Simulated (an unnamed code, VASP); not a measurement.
# Si7N4O8 (silicon oxynitride glass) in two plane-wave programs, part 2 of 2

Wanted: the spread between two codes on one cell, functional and k mesh. Of the first pair: The structure shown is the start of the unnamed-code relaxation below; VASP solves that cell, so the two are compared at the walk's first step.

VASP 6.6.1 and the unnamed code.

So far: The starting structure; the unnamed code: relaxation, PBE.

## Step 3: VASP: single point, PBE, start cell, pair 1

Level of this step: PBE; plane waves and PAW (Si, O, N) (VASP).

The same cell, functional, mesh and smearing now go to VASP, with its own data sets.

Lines of VASP's logs that name or quote its potential files are left out.

INCAR

```
SYSTEM = Si7N4O8
PREC = Accurate
ENCUT = 520
EDIFF = 1E-06
NELM = 120
ISMEAR = -1
SIGMA = 0.05
LREAL = Auto
ALGO = Normal
GGA = PE
NBANDS = 124
LORBIT = 11
LWAVE = .FALSE.
LCHARG = .FALSE.
ISIF = 2
LASPH = .TRUE.
GGA_COMPAT = .FALSE.
EFERMI = MIDGAP
KPAR = 4
```

POSCAR

```
Si7N4O8
1.0
    7.8103190000      0.0000000000      0.0000000000
    0.0000000000      7.8103190000      0.0000000000
    0.0000000000      0.0000000000      7.8103190000
Si O N
14 16 8
Direct
    0.7554380301      0.5470680519      0.6696930049
    0.2452910054      0.0104340168      0.6250219741
    0.2336499956      0.7967490188      0.2913609547
    0.6415570222      0.6830750447      0.9301449787
    0.0360749670      0.1956259405      0.1343010446
    0.4491199399      0.4917359970      0.4085119955
    0.5878790610      0.8416169685      0.2809370526
    0.9453709893      0.8880219873      0.3616390060
    0.0884540055      0.3562160521      0.7869480107
    0.6690169761      0.9538720506      0.6399500456
    0.2388249443      0.7226959616      0.9043109507
    0.0532869400      0.4752449932      0.4330889686
    0.4378439600      0.1861350349      0.1373179508
    0.7329549536      0.2586360429      0.8891919779
    0.4560680556      0.9724650171      0.6275209758
    0.1834660018      0.5212359444      0.8799050333
    0.1840680259      0.8446990449      0.7455590482
    0.2396930266      0.1900819928      0.0958400035
    0.6190009653      0.5020299427      0.5287060618
    0.1979770609      0.7941190366      0.0884660409
    0.0205050524      0.3398959761      0.2915989731
    0.7316040484      0.1281879780      0.7188109730
    0.4696869616      0.9914340247      0.2195920551
    0.1912340584      0.1945369965      0.7106010651
    0.6843379893      0.7550270354      0.1234880419
    0.4444990019      0.7186510564      0.9085170529
    0.9402320187      0.0330969836      0.2019080143
    0.2600700432      0.4618180128      0.4991600215
    0.5829110181      0.1777079784      0.0103589879
    0.4699110241      0.3430080129      0.2786260075
    0.1553240015      0.9618549511      0.4302569460
    0.9493850379      0.2606010075      0.9474550271
    0.7355150283      0.7718650160      0.7486719813
    0.7423859384      0.9111410174      0.4313269407
    0.6737170402      0.4686790642      0.8672360245
    0.0279840042      0.6809610465      0.3571800332
    0.9517279640      0.4569010562      0.6332629948
    0.4245560265      0.6987530215      0.3342210478
```

KPOINTS

```
Automatic mesh
0
Gamma
2 2 2
0 0 0
```

The projector-augmented-wave data sets are Si, O and N (PBE family, release 64).

Launch:

```
$ mpirun -np 4 vasp_std
```

Numbers of over 12 decimals in the logs are rounded to 6 here.

The program printed:

```text
[banner, memory and clock lines left out]
running    4 mpi-ranks, on    1 nodes
[...]
LDA part: xc-table for (Slater+PW92), standard interpolation
 POSCAR, INCAR and KPOINTS ok, starting setup
[...]
entering main loop
       N       E                     dE             d eps       ncg     rms          rms(c)
DAV:   1     0.116807100679E+04    0.11681E+04   -0.98332E+04  1992   0.143E+03
DAV:   2    -0.236914399073E+03   -0.14050E+04   -0.13595E+04  2420   0.326E+02
DAV:   3    -0.338964819227E+03   -0.10205E+03   -0.10137E+03  2392   0.930E+01
DAV:   4    -0.340876269226E+03   -0.19114E+01   -0.19046E+01  2400   0.134E+01
[...]
DAV:  14    -0.296861811214E+03   -0.18537E-04   -0.59729E-05  2440   0.297E-02    0.146E-02
DAV:  15    -0.296861818077E+03   -0.68628E-05   -0.14277E-05  2224   0.153E-02    0.510E-03
DAV:  16    -0.296861818593E+03   -0.51594E-06   -0.22705E-06  1744   0.638E-03
   1 F= -.29686182E+03 E0= -.29686182E+03  d E =-.177525E-14
```

OUTCAR, selected parts (step 3):

```text
  Total       11.8991798     -4.9948325     17.8779776      0.6956461     -5.5923715     -5.7488443
  in kB       40.0148590    -16.7967474     60.1205097      2.3393362    -18.8061666    -19.3323571
  external PRESSURE =      27.7795404 kB  Pullay stress =       0.0000000 kB

 POSITION                                       TOTAL-FORCE (eV/Angst)
 -----------------------------------------------------------------------------------
      5.90021      4.27278      5.23052         0.747314      1.452275      2.351492
      1.91580      0.08149      4.88162         0.908031     -1.956343      0.155763
      1.82488      6.22286      2.27562        -0.832938     -1.153607      1.992162
      5.01077      5.33503      7.26473         0.196780     -0.608940     -0.091826
      0.28176      1.52790      1.04893         0.196808      2.182199      0.488389
      3.50777      3.84062      3.19061        -1.580350      2.413734      1.673831
      4.59152      6.57330      2.19421         0.470757     -1.106110      1.704005
      7.38365      6.93573      2.82452         1.299463      0.229993      0.352578
      0.69085      2.78216      6.14631        -2.189724      1.276209      1.026657
      5.22524      7.45005      4.99821        -1.545044     -2.272805     -0.991550
      1.86530      5.64449      7.06296         1.138506     -0.838857     -1.718119
      0.41619      3.71182      3.38256         1.239198      2.849501      1.789011
      3.41970      1.45377      1.07250        -1.793996     -0.310685      4.933321
      5.72461      2.02003      6.94487         0.817651      0.244208     -0.188034
[...]
-----------------------------------------------------------------------------------
    total drift:                               -0.002641      0.007489      0.008230

  FREE ENERGIE OF THE ION-ELECTRON SYSTEM (eV)
  ---------------------------------------------------
  free  energy   TOTEN  =      -296.8618185932 eV

  energy  without entropy=     -296.8618185932  energy(sigma->0) =     -296.86181859

[... 3 further parts left out ...]
[key lines of the parts left out:]
E-fermi :   5.4639
```

The run ends at a pressure of 2.78 GPa, with forces up to 5.3 eV/Å.

## Step 4: Side by side

Known differences besides the potentials themselves: the cutoff is 420 eV in the unnamed code and 520 eV in VASP (PREC = Accurate, projectors in real space). Total energies have different zeros and are not compared.

Forces on 9 of the 38 atoms, those with the largest forces and the largest differences (eV/Å; atoms numbered as in POSCAR):

| atom | unnamed code x, y, z | VASP x, y, z |
| --- | --- | --- |
| Si5 | 0.206, 2.132, 0.539 | 0.197, 2.182, 0.488 |
| Si6 | -1.629, 2.373, 1.666 | -1.580, 2.414, 1.674 |
| Si7 | 0.454, -1.090, 1.641 | 0.471, -1.106, 1.704 |
| Si10 | -1.568, -2.232, -0.955 | -1.545, -2.273, -0.992 |
| Si12 | 1.276, 2.808, 1.754 | 1.239, 2.850, 1.789 |
| Si13 | -1.804, -0.297, 4.914 | -1.794, -0.311, 4.933 |
| O23 | -1.978, 2.419, 0.055 | -1.998, 2.452, 0.047 |
| O29 | 3.252, 0.321, -3.301 | 3.271, 0.348, -3.318 |
| O30 | 0.800, -2.526, -2.520 | 0.787, -2.549, -2.544 |

The forces differ by 20 meV/Å r.m.s., which is 1.5 % of the r.m.s. force of 1.337 eV/Å (both taken over all components).

## Step 5: unnamed code: relaxation, PBE

This run makes the geometry at which the two programs are then compared. The cell compared in this pair holds 475.04 Å³, against 476.44 Å³ for the pair before.

The structure compared here is the end of the unnamed-code relaxation.

This is the run of step 2 again, met here at its other cell.

## Step 6: VASP: single point, PBE, relaxed cell, pair 2

The same cell, functional, mesh and smearing now go to VASP, with its own data sets.

INCAR: that of step 3 with these lines changed.

```diff
@@ -2,3 +2,3 @@
 PREC = Accurate
-ENCUT = 520
+ENCUT = 600
 EDIFF = 1E-06
```

POSCAR

```
Si7N4O8
1.0
    7.8487669771      0.0708832739     -0.0343139318
    0.0708832739      7.6086777973     -0.2141048066
   -0.0343139318     -0.2141048066      7.9615267491
Si O N
14 16 8
Direct
    0.7573317172      0.5422313823      0.6642249726
    0.2437424805      0.0068246812      0.6438688552
    0.2317076245      0.7948368512      0.3075279896
    0.6335817346      0.6745212081      0.9227864018
    0.0339496097      0.1920599180      0.1353850811
    0.4537347886      0.4985557528      0.3996936770
    0.5937673034      0.8416332180      0.2791195681
    0.9505801141      0.8998156149      0.3699962805
    0.0672939944      0.3594119335      0.7983291293
    0.6587810517      0.9400199312      0.6371969132
    0.2311527132      0.7294590275      0.9165971075
    0.0651183779      0.4821688350      0.4363557132
    0.4412949297      0.1855396146      0.1372763187
    0.7315356411      0.2483094403      0.8835244463
    0.4513665327      0.9756429032      0.6312026636
    0.1547776669      0.5310420713      0.8972965792
    0.1673771027      0.8625929004      0.7729198347
    0.2397020305      0.1820859671      0.0905763290
    0.6276534888      0.4840919421      0.5099256276
    0.2047720551      0.8184774479      0.1046490674
    0.0061157006      0.3343235178      0.2935996768
    0.7409871596      0.1263664935      0.7062047704
    0.4818823006      0.0195884201      0.2503572182
    0.2011676810      0.2070984330      0.7226790417
    0.6895928594      0.7483384685      0.1129223567
    0.4334633968      0.7078109388      0.9012366492
    0.9361990177      0.0154920976      0.1968905481
    0.2714806926      0.4511746358      0.4819362650
    0.5774884072      0.1597796833      0.9843901066
    0.4887197050      0.3708190895      0.2330829626
    0.1551876953      0.9752766425      0.4446217662
    0.9426256427      0.2554286208      0.9494440281
    0.7247477796      0.7609554777      0.7462736591
    0.7418230909      0.8918400743      0.4362011501
    0.6862907688      0.4637530259      0.8507620801
    0.0434407540      0.6843116603      0.3522156000
    0.9585780148      0.4531975304      0.6253947193
    0.4316103762      0.7110025495      0.3440218462
```

KPOINTS is that of step 3.

Launch:

```
$ mpirun -np 4 vasp_std
```

The program printed:

```text
[... set-up lines as in an earlier step ...]
 entering main loop
       N       E                     dE             d eps       ncg     rms          rms(c)
DAV:   1     0.125109634870E+04    0.12511E+04   -0.10629E+05  1984   0.160E+03
DAV:   2    -0.230504687472E+03   -0.14816E+04   -0.14342E+04  2440   0.345E+02
DAV:   3    -0.340178367076E+03   -0.10967E+03   -0.10896E+03  2384   0.991E+01
DAV:   4    -0.342273484654E+03   -0.20951E+01   -0.20879E+01  2424   0.142E+01
[...]
DAV:  14    -0.299751995402E+03   -0.17920E-04   -0.38983E-05  2448   0.227E-02    0.119E-02
DAV:  15    -0.299752000753E+03   -0.53509E-05   -0.10196E-05  2248   0.133E-02    0.481E-03
DAV:  16    -0.299752001338E+03   -0.58560E-06   -0.13433E-06  1640   0.494E-03
   1 F= -.29975200E+03 E0= -.29975200E+03  d E =-.178084E-16
```

From OUTCAR (step 6):

```text
  Total       -0.5404205     -0.7778603     -0.1786044      0.1702302     -0.2489456     -0.1077750
  in kB       -1.8226698     -2.6234801     -0.6023770      0.5741333     -0.8396159     -0.3634915
  external PRESSURE =      -1.6828423 kB  Pullay stress =       0.0000000 kB

 POSITION                                       TOTAL-FORCE (eV/Angst)
 -----------------------------------------------------------------------------------
      5.95976      4.03713      5.14616         0.036111     -0.009813     -0.002111
      1.89147     -0.06865      5.11635        -0.026308      0.016720     -0.050437
      1.86441      5.99824      2.27026        -0.011774      0.028978      0.015232
      4.98898      4.97955      7.18063         0.032125     -0.011740     -0.037821
      0.27543      1.43474      1.03559        -0.032687      0.009886     -0.074294
      3.58288      3.73994      3.05986         0.040156      0.037408      0.000700
      4.71042      6.38604      2.02165         0.009353     -0.012293      0.071176
      7.51197      6.83457      2.72046        -0.010736     -0.022934      0.024191
      0.52626      2.56849      6.27666        -0.021905      0.011699      0.000557
      5.21539      7.06258      4.84919         0.019512     -0.030909     -0.035020
      1.83452      5.37036      7.13340        -0.011856     -0.016543     -0.008575
      0.53030      3.57986      3.36859        -0.059906      0.010633      0.026825
      3.47206      1.41360      1.03806        -0.008909     -0.002894     -0.012320
      5.72894      1.75199      6.95594         0.048111      0.042023     -0.010407
[...]
-----------------------------------------------------------------------------------
    total drift:                                0.006694      0.004826     -0.033981

  FREE ENERGIE OF THE ION-ELECTRON SYSTEM (eV)
  ---------------------------------------------------
  free  energy   TOTEN  =      -299.7520013383 eV

  energy  without entropy=     -299.7520013383  energy(sigma->0) =     -299.75200134

[... 1 part as in an earlier step ...]

[... 2 further parts left out ...]
[key lines of the parts left out:]
E-fermi :   5.4107
```

The run ends at a pressure of -0.17 GPa, with forces up to 0.082 eV/Å.

## Step 7: Side by side

What differs besides the data sets and the points named for the pairs above, as far as they apply: the cutoff is 420 eV in the unnamed code and 600 eV in VASP (PREC = Accurate, projectors in real space); the unnamed code's pressure holds a Pulay correction, VASP's none. Total energies have different zeros and are not compared.

Compared:

| quantity | unnamed code | VASP | difference |
| --- | --- | --- | --- |
| pressure (GPa) | 0.07 | -0.17 | +0.24 |
| gap on the k mesh (eV) | 3.777 | 3.782 | -0.004 |

Forces on 7 of the 38 atoms, those with the largest forces and the largest differences (eV/Å; atoms numbered as in POSCAR):

| atom | unnamed code x, y, z | VASP x, y, z |
| --- | --- | --- |
| Si2 | -0.016, 0.000, -0.018 | -0.026, 0.017, -0.050 |
| Si4 | 0.000, 0.021, 0.002 | 0.032, -0.012, -0.038 |
| Si5 | -0.011, -0.002, -0.007 | -0.033, 0.010, -0.074 |
| Si6 | 0.007, 0.004, 0.011 | 0.040, 0.037, 0.001 |
| Si7 | 0.000, -0.003, 0.012 | 0.009, -0.012, 0.071 |
| Si12 | -0.017, -0.010, -0.005 | -0.060, 0.011, 0.027 |
| Si14 | 0.018, 0.000, -0.004 | 0.048, 0.042, -0.010 |

The forces differ by 17 meV/Å r.m.s., which is 85.7 % of the r.m.s. force of 0.020 eV/Å (both taken over all components). A gap on the mesh is an upper bound, since the band edges may lie between its points.

## Step 8: What came out

- r.m.s. force difference (single point, PBE, start cell, pair 1): 1.5 % of the r.m.s. force
- r.m.s. force difference (single point, PBE, relaxed cell, pair 2): 17 meV/Å

**Reading.** The r.m.s. force difference is 17 meV/Å (single point, PBE, relaxed cell, pair 2), beyond the 12 meV/Å picked in this series as the mark of a large difference. What causes the difference of the single point, PBE, relaxed cell, pair 2 pair stays open here. Such differences can come from data sets, numerical settings and the points named under the comparisons, not from the functional's error against experiment.

[Lines on the potential files, build, host, timing and source positions are cut from VASP's logs without a mark.]

[Logs are printed without paths, hosts, clocks, repeated set-up lines and the standing remarks that a program may print on its own settings, such as how far it seeks lower states.]

[Hosts, paths, dates, database ids (printed as entryN), source tags and the programs' standing remarks are cut or masked in the printed files.]

[VASP runs that did not converge can be left out without a line of their own.]
